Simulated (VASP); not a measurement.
Crystal: Si3As.

```
CELL_PARAMETERS angstrom
4.20225 0.00000 0.00000
-2.10113 3.63926 0.00000
0.00000 0.00000 4.48736
ATOMIC_POSITIONS crystal
Si 0.00000 0.00000 0.50000
Si 0.33333 0.66667 0.00000
Si 0.66667 0.33333 0.00000
As 0.00000 0.00000 0.00000
```

The cell was built by a generator and needn't be a form met in nature.

The cell isn't the ideal one: species swapped into the Li3N type (P6/mmm, No. 191).

- Program: VASP 6.6.1
- Task: relaxation of cell and atoms
- Functional: PBE
- Potentials or basis: VASP PAW PBE potentials, release 64 (Si, As)
- Cutoff: 600 eV
- k mesh: 6 × 6 × 4
- Occupations: gaussian, width 0.1 eV
- Spin: no spin polarisation

At the start: pressure 25.3 GPa; volume 17.16 Å³/atom.

Question: How do energy, volume and symmetry change on relaxing?

Answer: Over 6 steps the energy falls by 383.1 meV/atom and the volume is 23.41 Å³/atom (+36.4 %); space group P6/mmm (No. 191, to 0.05 Å).

Step by step:
| step | energy change (eV) | largest force (eV/Å) | pressure (GPa) | volume (Å³) |
| --- | --- | --- | --- | --- |
| 1 | 0.0000 | 0.0000 | 25.30 | 68.63 |
| 2 | -1.4347 | 0.0000 | -2.88 | 99.20 |
| 3 | -1.4944 | 0.0000 | 0.50 | 92.11 |
| 4 | -1.4954 | 0.0000 | 0.05 | 92.93 |
| 5 | -1.5324 | 0.0000 | -0.20 | 93.61 |
| 6 | -1.5325 | 0.0000 | -0.21 | 93.64 |

Final structure:
```yaml
crystal:
  lattice:
    - [4.70749, 0.00000, 0.00000]
    - [-2.35375, 4.07681, 0.00000]
    - [0.00000, 0.00000, 4.87907]
  atoms:
    - { symbol: Si, position: [0.00000, 0.00000, 0.50000] }
    - { symbol: Si, position: [0.33333, 0.66667, 0.00000] }
    - { symbol: Si, position: [0.66667, 0.33333, 0.00000] }
    - { symbol: As, position: [0.00000, 0.00000, 0.00000] }
```

Caveat: the volume moved by over 15 % at a fixed basis, so the end points are rough.

Timing: the PBE cell relaxation behind this (4 atoms in its input) needed 97 s on one MPI rank of Intel Xeon Platinum 8488C (Sapphire Rapids). Launch command: `mpirun -np 1 vasp_std > vasp.out`. The host was shared, so the time is rough.
